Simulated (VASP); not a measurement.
# KLaPt2 (P1) in VASP: notebook, part 2 of 2

VASP 6.6.1. Earlier steps stand in the parts before.

### Step 3. Single point, PBE

Input file INCAR:

```
SYSTEM = KLaPt2
PREC = Accurate ; ENCUT = 520
EDIFF = 1E-6 ; ISMEAR = -1
SIGMA = 0.05 ; LREAL = .False.
LASPH = .True. ; NELM = 60
ALGO = Normal ; ISIF = 2
LWAVE = .False. ; LCHARG = .False.
GGA = PE ; NBANDS = 28
```

Input file KPOINTS:

```
regular mesh
0
Gamma
  4 4 2
  0 0 0
```

Input file POSCAR:

```
KLaPt2
1.0
    3.8940244000     -0.0000002900     -0.0000001000
   -1.9470119500      3.3723242000      0.0000000500
   -1.9470119500      1.1241081600      6.5637090500
K La Pt
1 1 2
Direct
    0.0031963112      0.0039210170      0.0001788623
    0.5018923112      0.5061371528      0.4999639685
    0.2422203275      0.7518709936      0.7234609198
    0.7557918758      0.2429733348      0.2765288726
```

Potentials or basis: VASP PAW PBE potentials, release 64 (K_sv, La, Pt).

Launch:

```bash
$ cat potpaw_PBE.64/K_sv/POTCAR potpaw_PBE.64/La/POTCAR potpaw_PBE.64/Pt/POTCAR > POTCAR
$ mpirun -np 1 vasp_std > vasp.out
```

OUTCAR:

```text
SYSTEM = KLaPt2
   PREC = Accurate
   ENCUT = 520
   EDIFF = 1E-6
   ISMEAR = -1
   LREAL = .False.
   LASPH = .True.
   NELM = 60
   ISIF = 2
   GGA = PE

 ion  position               nearest neighbor table
   1  0.003  0.004  0.000-   3 2.86   4 2.87   4 2.89   3 2.90   4 2.90   3 2.91
   2  0.502  0.506  0.500-   3 2.65   4 2.67   4 2.68   3 2.68   4 2.70   3 2.72
   3  0.242  0.752  0.723-   2 2.65   2 2.68   2 2.72   1 2.86   1 2.90   1 2.91
   4  0.756  0.243  0.277-   2 2.67   2 2.68   2 2.70   1 2.87   1 2.89   1 2.90

  LATTYP: Found a trigonal (rhomboedric) cell.
 ALAT       =     6.9380653787
 COS(alpha) =     0.8424963706

  Lattice vectors:

 A1 = (   0.0000000000,  -2.2482160400,   6.5637090000)
 A2 = (   1.9470124500,   1.1241078700,   6.5637089500)
 A3 = (  -1.9470119500,   1.1241081600,   6.5637090500)

Analysis of symmetry for initial positions (statically):
=====================================================================
 Subroutine PRICEL returns:
 Original cell was already a primitive cell.

 Routine SETGRP: Setting up the symmetry group for a
 trigonal (rhombohedral) supercell.

 Subroutine GETGRP returns: Found  1 space group operations
 (whereof  1 operations were pure point group operations)
 out of a pool of 12 trial point group operations.

The static configuration has the point symmetry C_1 .

Analysis of symmetry for dynamics (positions and initial velocities):
=====================================================================
 Subroutine PRICEL returns:
 Original cell was already a primitive cell.

 Routine SETGRP: Setting up the symmetry group for a
 trigonal (rhombohedral) supercell.

 Subroutine GETGRP returns: Found  1 space group operations
 (whereof  1 operations were pure point group operations)
 out of a pool of 12 trial point group operations.

[... 137 lines left out ...]
   EFERMI_NEDOS =   21; number of points for ismear=-14 and -15
   IALGO  =     38    algorithm
   IMIX   =      4    mixing-type and parameters
     AMIX     =   0.40;   BMIX     =  1.00
     AMIX_MAG =   1.60;   BMIX_MAG =  1.00
  volume/ion in A,a.u.               =      21.55       145.42
  Fermi-wavevector in a.u.,A,eV,Ry     =   1.267464  2.395160 21.857293  1.606466
  Thomas-Fermi vector in A             =   2.400611
   LORBIT       =      0    0 simple, 1 ext, 2 COOP (PROOUT), +10 PAW based schemes
   GGA     = PE    functional components
   LHFCALC =     F    Hartree Fock is set to
   AEXX    =    0.0000 exact exchange contribution
   IVDW    =     0    specifies the selected vdW correction
   LEPSILON=     F    determine dielectric tensor
   LRPA    =     F    only Hartree local field effects (RPA)
 non-spin polarized calculation
  energy-cutoff  :      520.00
  volume of cell :       86.19
 maximum number of plane-waves:      2341
 NGX is ok and might be reduce to    30
   NGX = 15   NGY = 15   NGZ = 25

 number of electron      40.0000001 magnetization

 Free energy of the ion-electron system (eV)
  ---------------------------------------------------
  ext. energy  EPLUGINS =         0.00000000
  ---------------------------------------------------
  free energy    TOTEN  =       -17.89532960 eV

  energy without entropy =      -17.89387786  energy(sigma->0) =      -17.89460373

 E-fermi :   7.0473     XC(G=0): -10.8972

 val. band max:        6.8266354664   @ k =   0.5000   0.5000   0.0000
 cond. band min:       7.2007496159   @ k =   0.0000   0.0000   0.0000
 fundamental gap:      0.3741141494
 Fermi energy:         7.0472909997

 k-point     1 :       0.0000    0.0000    0.0000
  band No.  band energies     occupation
      1     -23.9149      2.00000
      2     -22.2183      2.00000
      3      -8.3667      2.00000
      4      -7.8243      2.00000
      5      -7.7880      2.00000
      6      -5.9110      2.00000
[... 609 lines left out ...]
     27      11.4034      0.00000
     28      11.4242      0.00000

------------------------ aborting loop because EDIFF is reached ----------------------------------------

  FORCE on cell =-STRESS in cart. coord.  units (eV):
  Direction    XX          YY          ZZ          XY          YZ          ZX
  --------------------------------------------------------------------------------------
  -------------------------------------------------------------------------------------
  Total       14.5678277     14.3505244     14.9641655     -0.1239651      0.0464208     -0.0574471
  in kB      270.7871755    266.7479346    278.1543120     -2.3042671      0.8628712     -1.0678283
  external PRESSURE =     271.8964740 kB  Pullay stress =       0.0000000 kB

 VOLUME and BASIS-vectors are now :
 -----------------------------------------------------------------------------
  energy-cutoff  :      520.00
  volume of cell :       86.19
      direct lattice vectors                 reciprocal lattice vectors
     3.894024400 -0.000000290 -0.000000100     0.256803745  0.148265685  0.050784288
    -1.947011950  3.372324200  0.000000050     0.000000021  0.296531408 -0.050784295
    -1.947011950  1.124108160  6.563709050     0.000000004 -0.000000000  0.152352885

 POSITION                                       TOTAL-FORCE (eV/Angst)
 -----------------------------------------------------------------------------------
      0.00446      0.01342      0.00117        -0.019009     -0.082369     -0.008039
     -0.00451      2.26887      3.28162         0.060410     -0.232230     -0.004884
     -1.92928      3.34880      4.74859        -0.120711      0.241775      1.397759
      1.93159      1.13023      1.81506         0.079310      0.072823     -1.384836
 -----------------------------------------------------------------------------------
    total drift:                                0.000091     -0.000265      0.000014

  FREE ENERGIE OF THE ION-ELECTRON SYSTEM (eV)
  ---------------------------------------------------
  free  energy   TOTEN  =       -17.8953296042 eV

  energy  without entropy=      -17.8938778570  energy(sigma->0) =      -17.89460373
```

stdout:

```text
POSCAR found type information on POSCAR K LaPt
 POSCAR found :  3 types and       4 ions
 scaLAPACK will be used
 LDA part: xc-table for (Slater+PW92), standard interpolation
 -----------------------------------------------------------------------------
|                                                                             |
|           W    W    AA    RRRRR   N    N  II  N    N   GGGG   !!!           |
|           W    W   A  A   R    R  NN   N  II  NN   N  G    G  !!!           |
|           W    W  A    A  R    R  N N  N  II  N N  N  G       !!!           |
|           W WW W  AAAAAA  RRRRR   N  N N  II  N  N N  G  GGG   !            |
|           WW  WW  A    A  R   R   N   NN  II  N   NN  G    G                |
|           W    W  A    A  R    R  N    N  II  N    N   GGGG   !!!           |
|                                                                             |
|     Your reciprocal lattice and k-lattice belong to different lattice       |
|     classes:                                                                |
|                                                                             |
|        The reciprocal lattice is rhombohedral (trigonal),                   |
|        whereas your k-lattice is base-centered monoclinic.                  |
|                                                                             |
|     Results are often still useful ...                                      |
|                                                                             |
 -----------------------------------------------------------------------------

 POSCAR, INCAR and KPOINTS ok, starting setup
 FFT: planning ... GRIDC
 FFT: planning ... GRID_SOFT
 FFT: planning ... GRID
 WAVECAR not read
 entering main loop
```

Wall time 91 s (1 thread of Intel Xeon Platinum 8488C (Sapphire Rapids), shared host); peak memory 0.25 GiB.

Results:

```yaml
Free_energy: -17.8953 eV
Pressure: 27.2 GPa
Largest_force: 1.424 eV/Å
Band_gap_on_the_k_mesh: 0.37 eV, indirect (least direct gap 0.45 eV)
```

Forces in eV/Å, atoms in the order of the input:
```
K   -0.019 -0.082 -0.008
La   0.060 -0.232 -0.005
Pt  -0.121  0.242  1.398
Pt   0.079  0.073 -1.385
```

Caveat: the k mesh is coarse (spacing up to 0.48 Å⁻¹), so the values aren't converged; so large a pressure means that the cell lies far from this level's equilibrium, or that cutoff or potentials fall short; spin-orbit coupling is left out, which moves the levels of the heavy elements; forces of over 1 eV/Å show positions far from the minimum, so gaps and moduli don't describe the material at rest. PBE gaps usually lie below the measured ones, often by a third to a half.

### Step 4. Single point, PBE

Input file INCAR:

```
ALGO = Normal
EDIFF = 1E-6
ENCUT = 520
GGA = PE
ISIF = 2
ISMEAR = -1
LASPH = T
LCHARG = F
LREAL = F
LWAVE = F
NBANDS = 28
NELM = 60
PREC = Accurate
SIGMA = 0.05
```

Input file KPOINTS:

```
k-points
0
Gamma
  4 4 2
```

Input file POSCAR:

```
KLaPt2
1.0
    3.8940244000     -0.0000002900     -0.0000001000
   -1.9470119500      3.3723242000      0.0000000500
   -1.9470119500      1.1241081600      6.5637090500
K La Pt
1 1 2
Direct
    0.0040895057      0.0049499015      0.0002209117
    0.5025479196      0.5082216945      0.4999446197
    0.2436711284      0.7483277684      0.7263813723
    0.7536949342      0.2448260362      0.2736137524
```

Launch:

```bash
$ cat potpaw_PBE.64/K_sv/POTCAR potpaw_PBE.64/La/POTCAR potpaw_PBE.64/Pt/POTCAR > POTCAR
$ mpirun -np 1 vasp_std > vasp.out
```

It took 86 s on 1 thread of Intel Xeon Platinum 8488C (Sapphire Rapids), shared host; peak memory 0.25 GiB.

Results (log left out):

```yaml
Free_energy: -17.9394 eV
Pressure: 26.6 GPa
Largest_force: 1.285 eV/Å
Band_gap_on_the_k_mesh: 0.40 eV, indirect (least direct gap 0.45 eV)
```

Forces in eV/Å, atoms in the order of the input:
```
K   -0.027 -0.111 -0.009
La   0.082 -0.295 -0.011
Pt  -0.164  0.318  1.234
Pt   0.110  0.088 -1.214
```

Stress tensor (GPa, compression positive):
```
26.45 -0.26 -0.18
-0.26 25.98  0.12
-0.18  0.12 27.48
```

Levels at points of the mesh, in eV from the valence-band top:
```
           k point  band 16  band 17  band 18  band 19  band 20  band 21  band 22  band 23  band 24  band 25
(0.00, 0.00, 0.00)    -1.89    -1.86    -1.16    -1.12    -0.05     0.40     3.43     3.44     4.06     4.31
(0.50, 0.00, 0.00)    -1.72    -1.66    -1.46    -1.45    -0.04     1.14     2.90     3.54     3.72     4.19
(0.00, 0.50, 0.00)    -1.70    -1.65    -1.47    -1.42    -0.04     1.13     2.89     3.54     3.72     4.19
(0.50, 0.50, 0.00)    -1.47    -1.44    -1.38    -1.21     0.00     0.63     3.09     3.35     3.48     4.29
(0.00, 0.00, 0.50)    -2.25    -2.08    -2.05    -1.54    -1.49     2.87     3.35     4.11     4.23     4.23
(0.50, 0.00, 0.50)    -1.44    -1.42    -1.37    -1.18    -0.01     0.63     3.12     3.35     3.40     4.27
(0.00, 0.50, 0.50)    -1.44    -1.39    -1.38    -1.17    -0.02     0.63     3.14     3.34     3.39     4.27
(0.50, 0.50, 0.50)    -1.78    -1.69    -1.50    -1.46    -0.04     1.16     2.95     3.61     3.65     4.19
```

Caveat: the k mesh is coarse (spacing up to 0.48 Å⁻¹), so the values aren't converged; so large a pressure means that the cell lies far from this level's equilibrium, or that cutoff or potentials fall short; spin-orbit coupling is left out, which moves the levels of the heavy elements; forces of over 1 eV/Å show positions far from the minimum, so gaps and moduli don't describe the material at rest.

### Step 5. Molecular dynamics, PBE

Input file INCAR:

```
PREC = Accurate
ENCUT = 520
EDIFF = 1E-5
ISMEAR = -1
SIGMA = 0.05
LREAL = F
LASPH = T
NELM = 60
ALGO = Normal
ISIF = 2
LWAVE = F
LCHARG = F
GGA = PE
NBANDS = 28
IBRION = 0
NSW = 20
POTIM = 1.5
TEBEG = 100.0
TEEND = 100.0
ISYM = 0
NELMIN = 4
RANDOM_SEED = 750790 0 0
MDALGO = 2
SMASS = 0
```

Input file KPOINTS:

```
Automatic mesh
0
Gamma
  4 4 2
```

Input file POSCAR:

```
KLaPt2
1.0
    3.8940244000     -0.0000002900     -0.0000001000
   -1.9470119500      3.3723242000      0.0000000500
   -1.9470119500      1.1241081600      6.5637090500
K La Pt
1 1 2
Direct
    0.0000000000      0.0000000000      0.0000000000
    0.5000000000      0.5000000000      0.5000000000
    0.2400000000      0.7600000000      0.7200000000
    0.7600000000      0.2400000000      0.2800000000
```

Potentials or basis: VASP PAW PBE potentials, release 64 (K_sv, La, Pt).

Launch:

```bash
$ cat potpaw_PBE.64/K_sv/POTCAR potpaw_PBE.64/La/POTCAR potpaw_PBE.64/Pt/POTCAR > POTCAR
$ mpirun -np 1 vasp_std > vasp.out
```

OUTCAR:

```text
PREC = Accurate
   ENCUT = 520
   EDIFF = 1E-5
   ISMEAR = -1
   LREAL = F
   LASPH = T
   NELM = 60
   ISIF = 2
   GGA = PE
   IBRION = 0
   NSW = 20
   POTIM = 1.5
   TEBEG = 100.0
   ISYM = 0
   NELMIN = 4

 ion  position               nearest neighbor table
   1  0.000  0.000  0.000-   4 2.90   3 2.90   4 2.90   3 2.90   4 2.90   3 2.90
   2  0.500  0.500  0.500-   3 2.67   4 2.67   4 2.67   3 2.67   3 2.67   4 2.67
   3  0.240  0.760  0.720-   2 2.67   2 2.67   2 2.67   1 2.90   1 2.90   1 2.90
   4  0.760  0.240  0.280-   2 2.67   2 2.67   2 2.67   1 2.90   1 2.90   1 2.90

IMPORTANT INFORMATION: All symmetrisations will be switched off!
NOSYMM: (Re-)initialisation of all symmetry stuff for point group C_1.

----------------------------------------------------------------------------------------

                                     Primitive cell

  volume of cell :      86.1940

  direct lattice vectors                    reciprocal lattice vectors
     3.894024400 -0.000000290 -0.000000100     0.256803745  0.148265685  0.050784288
    -1.947011950  3.372324200  0.000000050     0.000000021  0.296531408 -0.050784295
    -1.947011950  1.124108160  6.563709050     0.000000004 -0.000000000  0.152352885

  length of vectors
     3.894024400  3.894024402  6.938065377     0.300848667  0.300848667  0.152352885
[... 160 lines left out ...]
  Total       14.9248647     14.9063897     15.1488858     -0.0159706     -0.0328360      0.0568889
  in kB      277.4237874    277.0803739    281.5878978     -0.2968615     -0.6103572      1.0574530
  external PRESSURE =     278.6973530 kB  Pullay stress =       0.0000000 kB
[... 121 lines left out ...]
  ENERGY OF THE ELECTRON-ION-THERMOSTAT SYSTEM (eV)
  ---------------------------------------------------
% ion-electron   TOTEN  =       -17.833592  see above
  kinetic energy EKIN   =         0.037224
  kin. lattice  EKIN_LAT=         0.000000  (temperature   95.99 K)
  nose potential ES     =        -0.000037
  nose kinetic   EPS    =         0.000001
  ---------------------------------------------------
  total energy   ETOTAL =       -17.796404 eV

[... ionic steps 4 to 17 ...]

--------------------------------------- Ionic step       18  -------------------------------------------

 number of electron      40.0000000 magnetization

------------------------ aborting loop because EDIFF is reached ----------------------------------------
[... 91 lines left out ...]
--------------------------------------- Ionic step       20  -------------------------------------------

 number of electron      40.0000000 magnetization

 Free energy of the ion-electron system (eV)
  ---------------------------------------------------
  ext. energy  EPLUGINS =         0.00000000
  ---------------------------------------------------
  free energy    TOTEN  =       -17.88806377 eV

  energy without entropy =      -17.88660625  energy(sigma->0) =      -17.88733501

 E-fermi :   7.0488     XC(G=0): -10.8969

 val. band max:        6.8306760686   @ k =   0.5000  -0.0000   0.5000
 cond. band min:       7.2019627103   @ k =   0.0000   0.0000   0.0000
 fundamental gap:      0.3712866417
 Fermi energy:         7.0488057160

 k-point     1 :       0.0000    0.0000    0.0000
  band No.  band energies     occupation
      1     -23.9150      2.00000
      2     -22.2186      2.00000
      3      -8.3678      2.00000
      4      -7.8314      2.00000
      5      -7.7839      2.00000
      6      -5.9117      2.00000
[... 646 lines left out ...]
  ENERGY OF THE ELECTRON-ION-THERMOSTAT SYSTEM (eV)
  ---------------------------------------------------
% ion-electron   TOTEN  =       -17.888064  see above
  kinetic energy EKIN   =         0.059143
  kin. lattice  EKIN_LAT=         0.000000  (temperature  152.51 K)
  nose potential ES     =         0.021043
  nose kinetic   EPS    =         0.011512
  ---------------------------------------------------
  total energy   ETOTAL =       -17.796366 eV
```

CONTCAR:

```text
KLaPt2
   1.00000000000000
     3.8940244000000002   -0.0000002900000000   -0.0000001000000000
    -1.9470119500000000    3.3723242000000000    0.0000000500000000
    -1.9470119500000000    1.1241081600000000    6.5637090499999999
  K               La              Pt
     1     1     2
Direct
    -0.0086724905524690   -0.0031607830381993    0.0028189454580214
     0.5059714298568232    0.5058177049410463    0.5013573164496994
     0.2325204024124607    0.7564737726907401    0.7226174735384682
     0.7649659899830062    0.2400174159442619    0.2758511219896178

 -0.53995451E-03 -0.17709615E-03  0.15446539E-03
  0.17645944E-03  0.41073352E-03  0.15702477E-03
 -0.67421518E-03 -0.17931670E-03  0.14465926E-02
  0.65679117E-03 -0.77638301E-04 -0.15893547E-02

           1
   1.50000000000000
  0.33495639E+00  0.66745334E-01  0.60517950E-01  0.27132474E+00
  0.99109190E+00  0.99674868E+00  0.28542453E-02
  0.50614271E+00  0.50598844E+00  0.50139320E+00
  0.23233101E+00  0.75628382E+00  0.72294806E+00
  0.76508065E+00  0.24010395E+00  0.27548791E+00
  0.00000000E+00  0.00000000E+00  0.00000000E+00
  0.00000000E+00  0.00000000E+00  0.00000000E+00
  0.00000000E+00  0.00000000E+00  0.00000000E+00
  0.00000000E+00  0.00000000E+00  0.00000000E+00
  0.00000000E+00  0.00000000E+00  0.00000000E+00
  0.00000000E+00  0.00000000E+00  0.00000000E+00
  0.00000000E+00  0.00000000E+00  0.00000000E+00
  0.00000000E+00  0.00000000E+00  0.00000000E+00
```

It took 5.6 min on 1 thread of Intel Xeon Platinum 8488C (Sapphire Rapids), shared host; peak memory 0.31 GiB.

The path:
```
step  potential energy change (eV)  largest force (eV/Å)  pressure (GPa)  volume (Å³)  temperature (K)
   1                        0.0000                1.5864           27.87        86.19               99
   2                        0.0010                1.5981           27.88        86.19               97
   3                        0.0016                1.6069           27.88        86.19               96
   4                        0.0017                1.6157           27.88        86.19               96
   5                        0.0014                1.6234           27.87        86.19               97
   6                        0.0005                1.6285           27.87        86.19              100
   7                       -0.0008                1.6329           27.85        86.19              103
   8                       -0.0025                1.6350           27.83        86.19              108
   9                       -0.0047                1.6368           27.79        86.19              114
  10                       -0.0074                1.6349           27.78        86.19              120
  11                       -0.0105                1.6346           27.73        86.19              127
  12                       -0.0140                1.6290           27.70        86.19              134
  13                       -0.0179                1.6253           27.63        86.19              141
  14                       -0.0221                1.6172           27.61        86.19              147
  15                       -0.0267                1.6099           27.52        86.19              152
  16                       -0.0316                1.5984           27.50        86.19              156
  17                       -0.0367                1.5884           27.40        86.19              158
  18                       -0.0420                1.5748           27.37        86.19              158
  19                       -0.0474                1.5618           27.27        86.19              156
  20                       -0.0529                1.5467           27.25        86.19              152
```

Caveat: the k mesh is coarse (spacing up to 0.48 Å⁻¹), so the values aren't converged.
